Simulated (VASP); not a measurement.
All values below come from PBE GGA, VASP's PBE PAW potentials (set 64) (plane waves; VASP 6.6.1).

The input files of a VASP run:

**KPOINTS**
```
Automatic mesh
0
Gamma
  8 8 8
0 0 0
```

### INCAR
```
PREC=Accurate
LCHARG=F
SYSTEM=Sb
EDIFF=1E-7
SIGMA=0.05
LMAXMIX=4
ENCUT=480
LASPH=T   ! aspherical one-centre terms
ISMEAR=0   ! Gaussian
ALGO=Normal   ! blocked Davidson
ISIF=2
NELM=100   ! most electronic steps
LWAVE=F
LREAL=F   ! projection in real space or not
GGA=PE   ! PBE
```

POSCAR:
```
Sb
1
    4.0212792287    -2.1490670015    -0.0018524791
    4.0212792287     2.1490670015    -0.0018524791
    2.8271045841     0.0000000000     3.5316853854
Sb
2
Direct
  0.2329647319   0.2329647319   0.2329647319
  0.7670352681   0.7670352681   0.7670352681
```

POTCAR, in this order: Sb (PBE.64 set). Program: vasp_std.

Output

**OSZICAR**
```
       N       E                     dE             d eps       ncg     rms          rms(c)
DAV:   1     0.363076835969E+02    0.36308E+02   -0.35031E+03  2700   0.815E+02
DAV:   2    -0.671338927290E+01   -0.43021E+02   -0.42064E+02  3866   0.121E+02
DAV:   3    -0.824855541870E+01   -0.15352E+01   -0.15054E+01  3223   0.280E+01
DAV:   4    -0.826180229158E+01   -0.13247E-01   -0.13236E-01  3362   0.304E+00
DAV:   5    -0.826190763552E+01   -0.10534E-03   -0.10534E-03  3099   0.269E-01    0.299E+00
DAV:   6    -0.826038813050E+01    0.15195E-02   -0.25617E-03  2986   0.434E-01    0.181E+00
DAV:   7    -0.825966581426E+01    0.72232E-03   -0.63020E-03  2779   0.676E-01    0.776E-02
DAV:   8    -0.825977891003E+01   -0.11310E-03   -0.17064E-04  3103   0.102E-01    0.246E-02
DAV:   9    -0.825981158500E+01   -0.32675E-04   -0.48286E-05  2802   0.522E-02    0.596E-03
DAV:  10    -0.825981210300E+01   -0.51800E-06   -0.36489E-06  3378   0.129E-02    0.160E-03
DAV:  11    -0.825981229283E+01   -0.18982E-06   -0.43866E-07  2834   0.500E-03    0.109E-03
DAV:  12    -0.825981251417E+01   -0.22135E-06   -0.51741E-08  1487   0.152E-03    0.258E-04
DAV:  13    -0.825981252284E+01   -0.86671E-08   -0.12772E-08  1388   0.930E-04
   1 F= -.82598125E+01 E0= -.82594193E+01  d E =-.786358E-03
```

File OUTCAR:
```
------------------------ aborting loop because EDIFF is reached ----------------------------------------
  FORCE on cell =-STRESS in cart. coord.  units (eV):
  Direction    XX          YY          ZZ          XY          YZ          ZX
  --------------------------------------------------------------------------------------
  Total        0.5438718      1.1757006      1.0267271      0.0000000      0.0000000      0.1399503
  in kB       14.2698962     30.8475724     26.9388657      0.0000000      0.0000000      3.6719613
  external PRESSURE =      24.0187781 kB  Pullay stress =       0.0000000 kB
  volume of cell :       61.06
      direct lattice vectors                 reciprocal lattice vectors
     4.021279229 -2.149067002 -0.001852479     0.124292708 -0.232659103 -0.099495976
     4.021279229  2.149067002 -0.001852479     0.124292708  0.232659103 -0.099495976
     2.827104584  0.000000000  3.531685385     0.000130391  0.000000000  0.283046552
 POSITION                                       TOTAL-FORCE (eV/Angst)
 -----------------------------------------------------------------------------------
      2.53225      0.00000      0.82190         0.158069      0.000000      0.121996
      8.33741      0.00000      2.70609        -0.158069      0.000000     -0.121996
 -----------------------------------------------------------------------------------
    total drift:                               -0.000000      0.000000      0.000000
  FREE ENERGIE OF THE ION-ELECTRON SYSTEM (eV)
  ---------------------------------------------------
  free  energy   TOTEN  =        -8.2598125228 eV

  energy  without entropy=       -8.2590261653  energy(sigma->0) =       -8.25941934
```
(Selected blocks of OUTCAR.)

OUTCAR:
```
 val. band max:        7.2722175512   @ k =   0.1250   0.1250   0.3750

 cond. band min:       7.3159513604   @ k =   0.3750   0.1250   0.1250


 Fermi energy:         7.2752493208

 k-point     1 :       0.0000    0.0000    0.0000
  band No.  band energies     occupation
      1      -5.5042      2.00000
      2       2.2903      2.00000
      3       5.0260      2.00000
      4       5.3530      2.00000
      5       5.4835      2.00000
      6       9.1499      0.00000
      7       9.7316      0.00000
      8       9.8962      0.00000
      9      12.3216      0.00000

 k-point     2 :       0.1250   -0.0000    0.0000
  band No.  band energies     occupation
      1      -5.3328      2.00000
      2       1.5983      2.00000
      3       5.0711      2.00000
      4       5.3847      2.00000
      5       5.6205      2.00000
      6       9.0566      0.00000
      7       9.3880      0.00000
      8       9.4813      0.00000
      9      11.7463      0.00000

 k-point     3 :       0.2500   -0.0000    0.0000
  band No.  band energies     occupation
      1      -4.8238      2.00000
      2       0.1751      2.00000
      3       5.0925      2.00000
      4       5.2863      2.00000
      5       6.0369      2.00000
      6       8.3462      0.00000
      7       8.5816      0.00000
      8       8.6639      0.00000
      9      12.0636      0.00000

 k-point     4 :       0.3750   -0.0000    0.0000
  band No.  band energies     occupation
      1      -4.0015      2.00000
      2      -1.3421      2.00000
      3       5.1957      2.00000
      4       5.2154      2.00000
      5       6.4296      2.00000
      6       7.5598      0.00000
      7       7.6958      0.00000
      8       7.9978      0.00000
      9      13.1414      0.00000

 k-point     5 :       0.5000   -0.0000    0.0000
  band No.  band energies     occupation
      1      -3.1679      2.00000
      2      -2.4266      2.00000
      3       5.1962      2.00000
...
```

Unless said otherwise, spin-orbit coupling is left out, though it shifts the bands of the heavy elements here.

The compound is Sb in the a7 structure. This cell was strained or had an atom moved on purpose.
